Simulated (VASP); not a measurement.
Computed with PBE GGA, VASP's PBE PAW potentials (set 64) (plane waves; VASP).

The input files of a VASP run:

**KPOINTS**
```
kpoints
0
gamma
  8 8 8
0 0 0
```

**INCAR**
```
SYSTEM = AuAl2
PREC = Accurate
ENCUT = 300
EDIFF = 1E-6
NELM = 100
ALGO = Normal
LREAL = .FALSE.
LASPH = .TRUE.
ISMEAR = 0
SIGMA = 0.1
GGA = PE
LMAXMIX = 6
LWAVE = .FALSE.
LCHARG = .FALSE.
ISIF = 2
```

### POSCAR
```
AuAl2
1
    0.0000000000     3.0000000000     3.0000000000
    3.0000000000     0.0000000000     3.0000000000
    3.0000000000     3.0000000000     0.0000000000
Al Au
2 1
Direct
  0.2570100000   0.2458900000   0.2432150000
  0.7518040000   0.7453930000   0.7520820000
 -0.0088140000   0.0087170000   0.0047030000
```

POTCAR, in this order: Al Au (PBE.64 set). Program: vasp_std.

Output

OSZICAR:
```
       N       E                     dE             d eps       ncg     rms          rms(c)
DAV:   1     0.362978512543E+02    0.36298E+02   -0.51142E+03  6800   0.729E+02
DAV:   2    -0.121132325032E+02   -0.48411E+02   -0.44792E+02  7364   0.155E+02
DAV:   3    -0.132676079660E+02   -0.11544E+01   -0.11380E+01  7788   0.232E+01
DAV:   4    -0.132756835795E+02   -0.80756E-02   -0.80714E-02  7288   0.228E+00
DAV:   5    -0.132757860593E+02   -0.10248E-03   -0.10247E-03  7816   0.266E-01    0.908E+00
DAV:   6    -0.121026845425E+02    0.11731E+01   -0.64339E+00  7096   0.284E+01    0.412E+00
DAV:   7    -0.120320013456E+02    0.70683E-01   -0.28384E-01  6620   0.600E+00    0.189E+00
DAV:   8    -0.120043814307E+02    0.27620E-01   -0.24336E-02  7256   0.121E+00    0.415E-01
DAV:   9    -0.120032981042E+02    0.10833E-02   -0.33742E-03  7012   0.696E-01    0.189E-01
DAV:  10    -0.120034427849E+02   -0.14468E-03   -0.24956E-04  6664   0.123E-01    0.337E-02
DAV:  11    -0.120034377071E+02    0.50779E-05   -0.80843E-06  7632   0.227E-02    0.111E-02
DAV:  12    -0.120034396444E+02   -0.19373E-05   -0.34224E-06  6552   0.130E-02    0.392E-03
DAV:  13    -0.120034398111E+02   -0.16669E-06   -0.39244E-07  4292   0.611E-03
   1 F= -.12003440E+02 E0= -.12000545E+02  d E =-.579052E-02
```

### OUTCAR
```
------------------------ aborting loop because EDIFF is reached ----------------------------------------
  FORCE on cell =-STRESS in cart. coord.  units (eV):
  Direction    XX          YY          ZZ          XY          YZ          ZX
  --------------------------------------------------------------------------------------
  Total        0.9840523      1.0382808      1.0443292     -0.1577766      0.1828113      0.0773277
  in kB       29.1967831     30.8057391     30.9851950     -4.6812230      5.4240025      2.2943096
  external PRESSURE =      30.3292391 kB  Pullay stress =       0.0000000 kB
  volume of cell :       54.00
      direct lattice vectors                 reciprocal lattice vectors
     0.000000000  3.000000000  3.000000000    -0.166666667  0.166666667  0.166666667
     3.000000000  0.000000000  3.000000000     0.166666667 -0.166666667  0.166666667
     3.000000000  3.000000000  0.000000000     0.166666667  0.166666667 -0.166666667
 POSITION                                       TOTAL-FORCE (eV/Angst)
 -----------------------------------------------------------------------------------
      1.46732      1.50068      1.50870         0.334404     -0.053850     -0.071196
      4.49243      4.51166      4.49159         0.177937     -0.119172      0.070077
      0.04026      2.98767      2.99971        -0.512340      0.173022      0.001119
 -----------------------------------------------------------------------------------
    total drift:                                0.000199      0.000150      0.000012
  FREE ENERGIE OF THE ION-ELECTRON SYSTEM (eV)
  ---------------------------------------------------
  free  energy   TOTEN  =       -12.0034398111 eV

  energy  without entropy=      -11.9976492912  energy(sigma->0) =      -12.00054455
```
(Selected blocks of OUTCAR.)

At this cut-off the stress carries a Pulay error, which pulls relaxed volumes low.

The structure is a typed AuAl2 crystal. The cell was not relaxed at this level, atoms are displaced from their ideal sites. The electron count is odd and the run is not spin-polarised, which forces a metal.
